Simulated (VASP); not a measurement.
A convergence study with VASP on KTaO$_{3}$ (cubic perovskite): one setting is varied, all else stays as given below, so the limit is that of these other settings.

```
CELL_PARAMETERS angstrom
      3.99000     0.00000     0.00000
      0.00000     3.99000     0.00000
      0.00000     0.00000     3.99000
ATOMIC_POSITIONS crystal
  K  0.00000 0.00000 0.00000
  Ta 0.50000 0.50000 0.50000
  O  0.50000 0.00000 0.50000
  O  0.00000 0.50000 0.50000
  O  0.50000 0.50000 0.00000
```

Level of theory: PBE GGA, VASP's PBE PAW potentials (set 64) (plane waves; VASP). The tightest run used: 700 eV cut-off, 14×14×14 Γ-centred mesh, Gaussian smearing of 0.050 eV, potentials K_sv Ta_pv O.

Gaps are read on the run's mesh, which can miss a band edge.

Q: The settings run are 2×2×2 mesh; 3×3×3 mesh; 4×4×4 mesh; 5×5×5 mesh; 6×6×6 mesh; 7×7×7 mesh; 8×8×8 mesh; 9×9×9 mesh; 10×10×10 mesh; 11×11×11 mesh; 12×12×12 mesh; 13×13×13 mesh; 14×14×14 mesh. From which on does the energy per atom stay within 0.001 eV/atom of the tightest run?

A: From 6×6×6 mesh on: it is off by 0.0002 there and by no more than 0.001 in any finer run, while 5×5×5 mesh falls just outside the limit (its difference rounds to 0.0010), so the two meshes are separated by a near-tie with the limit.
```json
[
 {"setting": "2×2×2 mesh", "E (eV/atom)": "-8.0047", "pressure (GPa)": "7.60", "gap on the mesh (eV)": "1.822", "irreducible k-points": "4", "difference judged (eV/atom)": "0.2057"},
 {"setting": "3×3×3 mesh", "E (eV/atom)": "-8.1820", "pressure (GPa)": "5.85", "gap on the mesh (eV)": "2.390", "irreducible k-points": "4", "difference judged (eV/atom)": "0.0284"},
 {"setting": "4×4×4 mesh", "E (eV/atom)": "-8.2053", "pressure (GPa)": "5.63", "gap on the mesh (eV)": "2.158", "irreducible k-points": "10", "difference judged (eV/atom)": "0.0051"},
 {"setting": "5×5×5 mesh", "E (eV/atom)": "-8.2094", "pressure (GPa)": "5.60", "gap on the mesh (eV)": "2.283", "irreducible k-points": "10", "difference judged (eV/atom)": "0.0010"},
 {"setting": "6×6×6 mesh", "E (eV/atom)": "-8.2102", "pressure (GPa)": "5.60", "gap on the mesh (eV)": "2.175", "irreducible k-points": "20", "difference judged (eV/atom)": "0.0002"},
 {"setting": "7×7×7 mesh", "E (eV/atom)": "-8.2104", "pressure (GPa)": "5.60", "gap on the mesh (eV)": "2.234", "irreducible k-points": "20", "difference judged (eV/atom)": "0.0000"},
 {"setting": "8×8×8 mesh", "E (eV/atom)": "-8.2104", "pressure (GPa)": "5.59", "gap on the mesh (eV)": "2.176", "irreducible k-points": "35", "difference judged (eV/atom)": "0.0000"},
 {"setting": "9×9×9 mesh", "E (eV/atom)": "-8.2104", "pressure (GPa)": "5.60", "gap on the mesh (eV)": "2.212", "irreducible k-points": "35", "difference judged (eV/atom)": "0.0000"},
 {"setting": "10×10×10 mesh", "E (eV/atom)": "-8.2104", "pressure (GPa)": "5.60", "gap on the mesh (eV)": "2.176", "irreducible k-points": "56", "difference judged (eV/atom)": "0.0000"},
 {"setting": "11×11×11 mesh", "E (eV/atom)": "-8.2104", "pressure (GPa)": "5.60", "gap on the mesh (eV)": "2.200", "irreducible k-points": "56", "difference judged (eV/atom)": "0.0000"},
 {"setting": "12×12×12 mesh", "E (eV/atom)": "-8.2104", "pressure (GPa)": "5.60", "gap on the mesh (eV)": "2.176", "irreducible k-points": "84", "difference judged (eV/atom)": "0.0000"},
 {"setting": "13×13×13 mesh", "E (eV/atom)": "-8.2104", "pressure (GPa)": "5.60", "gap on the mesh (eV)": "2.193", "irreducible k-points": "84", "difference judged (eV/atom)": "0.0000"},
 {"setting": "14×14×14 mesh", "E (eV/atom)": "-8.2104", "pressure (GPa)": "5.60", "gap on the mesh (eV)": "2.176", "irreducible k-points": "120", "difference judged (eV/atom)": "0.0000"}
]
```

Left out are rungs that failed or repeat a setting and relaxations that didn't move; long series are thinned to 24 rows.

The compound is KTaO3 in the cubic perovskite structure. The cell was not relaxed at this level.
